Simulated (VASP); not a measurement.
Here is the system:

```
CELL_PARAMETERS angstrom
      2.26675    -3.92612     0.00000
      2.26675     3.92612     0.00000
      0.00000     0.00000     7.05443
ATOMIC_POSITIONS crystal
  Pb 0.00000 0.00000 0.00000
  I  0.33333 0.66667 0.26484
  I  0.66667 0.33333 0.73516
```

Method: PBEsol GGA with spin-orbit coupling, VASP's PBE PAW potentials (set 64) (plane waves; VASP 6.6.1). Settings: 400 eV cut-off, 6×6×4 Γ-centred mesh, Gaussian smearing of 0.050 eV, potentials Pb_d I.

The job: PbI2 (1T layered), 3 atoms, PBEsol+SOC, static run, 400 eV, 6×6×4 Γ-centred mesh, followed in the same run by the bands along nine high-symmetry lines with 5 k-points each. Roughly how much core time does it all take on a busy server core?

About 3 core-minutes (one run on a shared machine, a rough figure). Besides the band lines, it had 24 irreducible k-points, 36 bands, up to 4618 plane waves and 14 electronic steps.

The compound is PbI2 in the 1T layered structure. It was relaxed first.
